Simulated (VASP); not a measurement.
The cell holds one Mg (hcp) (1 0 -1 0) slab, with vacuum along c, ions free to move until forces fall under 0.03 eV/Å, no reconstruction beyond this cell, dipole correction on.

Consider the following.

```yaml
crystal:
  lattice:
    - [5.11346, 0.00000, 0.00000]
    - [0.00000, 3.21029, 0.00000]
    - [0.00000, 0.00000, 26.12216]
  atoms:
    - { symbol: Mg, position: [0.25000, 0.50000, 0.35467] }
    - { symbol: Mg, position: [0.75000, 0.00000, 0.32736] }
    - { symbol: Mg, position: [0.25000, 0.00000, 0.46184] }
    - { symbol: Mg, position: [0.75000, 0.50000, 0.43312] }
    - { symbol: Mg, position: [0.25000, 0.50000, 0.56688] }
    - { symbol: Mg, position: [0.75000, 0.00000, 0.53816] }
    - { symbol: Mg, position: [0.25000, 0.00000, 0.67264] }
    - { symbol: Mg, position: [0.75000, 0.50000, 0.64533] }
```

Level of theory: PBE GGA, VASP's PBE PAW potentials (set 64) (plane waves; VASP). Run with 400 eV cut-off, 6×9×1 Γ-centred mesh, first-order Methfessel-Paxton smearing of 0.10 eV, potentials Mg.

Slab and bulk use different k-meshes, so the surface energy is good to a few per cent at best.

| Item | Value |
|---|---|
| surface energy | 0.62 J/m^2 |
| work function | 3.59 eV |
| band gap (on the k-mesh) | none (metal, semimetal or under 0.01 eV) |

The cell is a thin slab with vacuum, built from Mg (hcp): (100) face.
